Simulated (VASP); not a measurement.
ZnS (zinc blende): the cohesive energy from VASP (plane waves, PAW) at several levels of theory. Atoms are spin-polarised in a large box without symmetry, with the spin fixed by Hund's rule, and may not be in the lowest state of each functional; no zero-point energy is added.

```tsv
level	cohesive energy (eV/atom)
LDA	3.75
PBE	2.88
PBEsol	3.28
revTPSS	2.98
r2SCAN	3.16
```

The cell of the LDA run:

ZnS is taken in the cubic space group F-43m (No. 216), the zinc blende structure, Pearson symbol cF8. Conventional cell: a = 5.303 Å, b = 5.303 Å, c = 5.303 Å, α = 90.00°, β = 90.00°, γ = 90.00°. Zn on 4a is coordinated by 4 S at 2.296 Å (tetrahedral). S on 4d sees 4 Zn at 2.296 Å (tetrahedral). (Neighbours: up to the widest gap in distance over summed covalent radii, below 1.35, at either atom; cation-cation and far metal-metal contacts left out.)
(The calculation used a cell of 2 atoms; values per cell refer to that cell.)

Only levels that ran to the end are used. Left out are those held back, those with too coarse a band path, GW runs whose mesh misses a band edge, hybrids' fits of cells that aren't cubic and levels without matching references; a question may draw on a part of the rest.
